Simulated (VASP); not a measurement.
Input:

```
KF
1.0
    0.00000     2.71031     2.76451
    2.71031     0.00000     2.76451
    2.71031     2.71031     0.00000
K F
1 1
Direct
  0.00000   0.00000   0.00000
  0.50000   0.50000   0.50000
```

All values below come from PBE GGA, VASP's PBE PAW potentials (set 64) (plane waves; VASP). Settings: 600 eV cut-off, 8×8×8 Γ-centred mesh, Gaussian smearing of 0.050 eV, potentials K_sv F.

**Question.** Give the stress tensor in GPa (positive for a compressed cell).

**Answer.** 
```
-0.29   0.00   0.00
 0.00  -0.29   0.00
 0.00   0.00  -1.08
```
The pressure is its mean diagonal, -0.55 GPa.

The compound is KF in the rock salt structure. This cell was strained or had an atom moved on purpose.
